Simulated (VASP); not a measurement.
Wanted: the native input for a VASP 6.6.1 run.

```yaml
Task: relaxation of the atoms
Functional: PBEsol
Dispersion: D4
Potentials_or_basis: VASP PAW PBE potentials, release 64 (Sc_sv, S, Mo_sv)
Cutoff: 520 eV
k_mesh: 12 × 12 × 1
Occupations: methfessel-paxton, width 0.1 eV
Spin: no spin polarisation
Dipole_correction: yes
Atoms_held_fixed_from_0: "[0]"
Further_INCAR_settings: ALGO = Fast; EDIFF = 1e-06; IBRION = 2; EDIFFG = -0.02; NSW = 80
```

The structure of Sc3MoS2 (an interface model) lies in POSCAR:

```
Sc3MoS2
1.0
    3.1251716797      0.0000000000      0.0000000000
   -1.5625858399      2.7064780658      0.0000000000
    0.0000000000      0.0000000000     25.0826816454
Sc S Mo
3 2 1
Selective dynamics
Direct
    0.3333333333      0.6666666667      0.2790770181  F F F
    0.6666666667      0.3333333333      0.3796559227  T T T
    0.3333333333      0.6666666667      0.4855145538  T T T
    0.6666666667      0.3333333333      0.5582503942  T T T
    0.6666666667      0.3333333333      0.6861538246  T T T
    0.3333333333      0.6666666667      0.6239590377  T T T
```

The cell was built by a generator and needn't be a form met in nature.

The input as run:

INCAR

```
SYSTEM = Sc3MoS2
PREC = Accurate ; ENCUT = 520
EDIFF = 1E-6 ; ISMEAR = 1
SIGMA = 0.1 ; LREAL = .False.
LASPH = .True. ; NELM = 100
ALGO = Fast ; ISIF = 2
LWAVE = .False. ; LCHARG = .False.
LDIPOL = .True. ; IDIPOL = 3
DIPOL = 0.5 0.5 0.502 ; GGA = PS
IVDW = 13 ; IBRION = 2
NSW = 80 ; EDIFFG = -0.02
```

KPOINTS

```
Automatic mesh
0
Gamma
  12 12 1
  0 0 0
```

Potentials or basis: VASP PAW PBE potentials, release 64 (Sc_sv, S, Mo_sv).

Launch:

```bash
$ cat potpaw_PBE.64/Sc_sv/POTCAR potpaw_PBE.64/S/POTCAR potpaw_PBE.64/Mo_sv/POTCAR > POTCAR
$ mpirun -np 1 vasp_std > vasp.out
```

Results of the run:

```
Energy gained by relaxing  : 0.2 meV/atom
Ionic steps                : 6
Band gap on the k mesh     : none (metal or under the smearing width)
Dispersion energy per atom : -0.193 eV
```

Wall time 9.4 min on 1 thread of Intel(R) Xeon(R) 6975P-C (Granite Rapids) (shared host), peak memory 0.44 GiB.
